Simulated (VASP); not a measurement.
# CBr₂ClF: screened Coulomb integrals of an active space by constrained RPA

CBr₂ClF, molecule in box, 5 atoms in the cell. PBE, constrained RPA for the effective Coulomb interaction; PAW potentials F_GW, C_GW, Cl_GW, Br_GW (PBE set).

Target states: HOMO-1 to LUMO+1; Empty bands asked for: 150; Cutoff of the response function (eV): 100.

## Input

INCAR.step1:
```
SYSTEM = CBr2ClF
ALGO = Normal
EDIFF = 1E-7
ENCUT = 420
GGA = PE
ISMEAR = -1
LASPH = .TRUE.
LCHARG = .FALSE.
LWAVE = .TRUE.
NELM = 150
PREC = Accurate
SIGMA = 0.02
```

INCAR.step2, as INCAR.step1 but for:
```
- ALGO = Normal
- NELM = 150
+ ALGO = Exact
+ LOPTICS = .TRUE.
+ NBANDS = 166
+ NELM = 1
```

INCAR.step3:
```
ALGO     = CRPA           # electronic algorithm
ENCUT    = 420            # plane-wave cutoff, eV
ENCUTGW  = 100            # cutoff of the response function
GGA      = PE             # functional
ISMEAR   = -1             # smearing method
LASPH    = T              # aspherical terms in the spheres
LCHARG   = F              # write CHGCAR
LOCALIZED_BASIS= BLOCH        
LWAVE    = F              # write WAVECAR
NBANDS   = 168            # bands
NCRPA_BANDS= 15 16 17 18  
NTARGET_STATES= 15 16 17 18  
PREC     = Accurate       # precision mode
PRECFOCK = Fast         
SIGMA    = 0.02           # smearing width, eV
```

KPOINTS:
```
k-points
0
Gamma
  1 1 1
```

POSCAR:
```
CBr2ClF
1.0
    7.6600000000      0.0000000000      0.0000000000
    0.0000000000      8.1700000000      0.0000000000
    0.0000000000      0.0000000000      8.4600000000
F C Cl Br
1 1 1 2
Direct
    0.6411749300      0.3573011000      0.5335165500
    0.4917362800      0.4357711100      0.5069326200
    0.3588250700      0.4180722100      0.6746513000
    0.3799086100      0.3366891100      0.3253487000
    0.5448041700      0.6633108900      0.4646631100
```

Commands (each step's output is kept before the next begins):
```
cat potpaw_PBE.64/F_GW/POTCAR potpaw_PBE.64/C_GW/POTCAR potpaw_PBE.64/Cl_GW/POTCAR potpaw_PBE.64/Br_GW/POTCAR > POTCAR
cp INCAR.step1 INCAR
mpirun -np 4 vasp_std > vasp.out
cp INCAR.step2 INCAR
mpirun -np 4 vasp_std > vasp.out
cp INCAR.step3 INCAR
mpirun -np 4 vasp_std > vasp.out
```

## Result

- Screened Coulomb integral, mean over all pairs of target states (eV): 5.67
- Bare Coulomb integral, mean over all pairs (eV): 7.72
- Screened exchange between different states, mean (eV): 0.28
- Bare exchange between different states, mean (eV): 0.44

Screened density-density integrals (eV):

| State | 1 | 2 | 3 | 4 |
|---|---|---|---|---|
| 1 | 6.21 | 5.75 | 5.47 | 5.38 |
| 2 | 5.75 | 6.29 | 5.50 | 5.38 |
| 3 | 5.47 | 5.50 | 5.95 | 5.67 |
| 4 | 5.38 | 5.38 | 5.67 | 6.05 |

Screened exchange integrals (eV):

| State | 1 | 2 | 3 | 4 |
|---|---|---|---|---|
| 1 | 6.21 | 0.31 | 0.17 | 0.15 |
| 2 | 0.31 | 6.29 | 0.18 | 0.14 |
| 3 | 0.17 | 0.18 | 5.95 | 0.74 |
| 4 | 0.15 | 0.14 | 0.74 | 6.05 |

Bare density-density integrals (eV):

| State | 1 | 2 | 3 | 4 |
|---|---|---|---|---|
| 1 | 8.42 | 7.85 | 7.28 | 7.10 |
| 2 | 7.85 | 8.54 | 7.30 | 7.07 |
| 3 | 7.28 | 7.30 | 8.31 | 8.08 |
| 4 | 7.10 | 7.07 | 8.08 | 8.85 |

Limits: the cutoff lies under the usual one of these potentials, so the numbers hold a basis-set error; the molecule sits in a small periodic box, and no larger one was tried.

VASP 6.6.1 took 1603 s on 4 cores (Intel Xeon 6975P-C (Granite Rapids)), a shared host.
